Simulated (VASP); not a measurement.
Data:

```yaml
crystal:
  lattice:
    - [3.94255, 0.00000, 0.00000]
    - [0.00000, 3.94255, 0.00000]
    - [0.00000, 0.00000, 3.94255]
  atoms:
    - { symbol: Sr, position: [0.00000, 0.00000, 0.00000] }
    - { symbol: Ti, position: [0.50000, 0.50000, 0.50000] }
    - { symbol: O, position: [0.50000, 0.00000, 0.50000] }
    - { symbol: O, position: [0.00000, 0.50000, 0.50000] }
    - { symbol: O, position: [0.50000, 0.50000, 0.00000] }
```

These are PBE GGA, VASP's PBE PAW potentials (set 64) (plane waves; VASP) values and carry that method's errors. Numerical set-up: 600 eV cut-off, 8×8×8 Γ-centred mesh, Gaussian smearing of 0.050 eV, potentials Sr_sv Ti_sv O.

Stress in GPa, positive for a compressed cell; the cube axes lie along x, y and z, and the ions stay on their sites.

| strain | σxx | σyy | σzz |
|---|---|---|---|
| none | -0.34 | -0.34 | -0.34 |
| εzz = +0.5 % | -0.84 | -0.84 | -1.87 |
| εzz = -0.5 % | 0.13 | 0.13 | 1.24 |
| εzz = +1.0 % | -1.31 | -1.31 | -3.30 |
| εzz = -1.0 % | 0.64 | 0.64 | 2.92 |
| εzz = +1.5 % | -1.76 | -1.76 | -4.66 |
| εzz = -1.5 % | 1.15 | 1.15 | 4.69 |
| εzz = +2.0 % | -2.21 | -2.21 | -5.94 |
| εzz = -2.0 % | 1.68 | 1.68 | 6.57 |

Fit C11 and C12 to these rows, and predict the stress for εzz = -3.0 %.

Least squares on Δσ_i = −C11 ε_i − C12 (ε_j + ε_k) over all components shown gives C11 = 312 GPa and C12 = 97 GPa, and so σxx, σyy, σzz = 2.58, 2.58, 9.02 GPa. The run gave 2.76, 2.76, 10.61 GPa; the difference holds the non-linear terms and numerical noise.

Left out are shears, moved atoms, failed runs and, from the fit, strains over 2.5 %.

The compound is SrTiO3 in the cubic perovskite structure, the ideal cubic form; the compound distorts at low or room temperature.
